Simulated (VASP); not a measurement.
Here is the system:

```
CELL_PARAMETERS angstrom
      3.65820     0.00000     0.00000
      0.00000     3.65820     0.00000
      0.00000     0.00000     3.65820
ATOMIC_POSITIONS crystal
  Tl 0.00000 0.00000 0.00000
  Cl 0.50000 0.50000 0.50000
```

Calculation: LDA (Ceperley-Alder, Perdew-Zunger), VASP's LDA PAW potentials (set 64) (plane waves; VASP 6.6.1). Settings: 520 eV cut-off, 7×7×7 Γ-centred mesh, Gaussian smearing of 0.050 eV, potentials Tl_d Cl.

### Question
Give the stress tensor in GPa (positive for a compressed cell).

### Answer

```
1.19  0.00  0.00
0.00  1.19  0.00
0.00  0.00  1.19
```
The pressure is its mean diagonal, 1.19 GPa.

The compound is TlCl in the CsCl type structure. This cell is one point of a volume scan, at 0.97 of the reference volume.
